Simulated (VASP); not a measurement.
VASP runs on HgSe (space group F-43m) share one base input (PBE GGA, plane waves, VASP's PBE PAW potentials (set 64)) and change the settings named in each case.

**KPOINTS**
```
Automatic mesh
0
Gamma
9 9 9
0 0 0
```

### POSCAR
```
HgSe
1
    0.0000000000     3.0458550000     3.0458550000
    3.0458550000     0.0000000000     3.0458550000
    3.0458550000     3.0458550000     0.0000000000
Hg Se
1 1
Direct
  0.0000000000   0.0000000000   0.0000000000
  0.7500000000   0.7500000000   0.7500000000
```

**INCAR**
```
ALGO = Normal
EDIFF = 1E-6
ENCUT = 300
GGA = PE
ISIF = 2
ISMEAR = -1
LASPH = T
LCHARG = F
LMAXMIX = 6
LREAL = F
LWAVE = F
NELM = 100
PREC = Accurate
SIGMA = 0.1
SYSTEM = HgSe
```

POTCAR, in this order: Hg Se (PBE.64 set). Program: vasp_std.

```
change                                                                                                              E(σ→0) (eV/atom)  pressure (GPa)  −TS (eV)
------------------------------------------------------------------------------------------------------------------  ----------------  --------------  --------
base run                                                                                                                     -2.0092            4.26   -0.0019
GGA removed, POTCAR Hg Se (LDA.64 set)                                                                                       -2.7459               …         …
GGA_COMPAT = .FALSE., LNONCOLLINEAR = .TRUE., LSORBIT = .TRUE., MAGMOM = 0.0 0.0 0.0 0.0 0.0 0.0, program vasp_ncl           -2.1621               …   -0.0019
KPOINTS 4×4×4 Γ-centred mesh                                                                                                 -1.9764            4.64   -0.0069
```

### Question
Some entries are withheld; supply them.

### Answer

- GGA removed, POTCAR Hg Se (LDA.64 set), pressure (GPa): -0.63
- GGA removed, POTCAR Hg Se (LDA.64 set), −TS (eV): -0.0023
- GGA_COMPAT = .FALSE., LNONCOLLINEAR = .TRUE., LSORBIT = .TRUE., MAGMOM = 0.0 0.0 0.0 0.0 0.0 0.0, program vasp_ncl, pressure (GPa): 3.84

Energies of different potentials or functionals have different zeros. Unless said otherwise, spin-orbit coupling is left out, though it shifts the bands of the heavy elements here.

Left out are runs that ran out of time, are held back, or changed the cell or the kind of run, fixed moments of cells without a moment, rows past the twelfth, gaps on odd meshes, pressures of charged cells and columns that move by less than the noise.

The structure comes from a computed database's HgSe entry; how it stands against other phases isn't given here. The cell was not relaxed at this level, its lattice was scaled by up to 2.5 %.
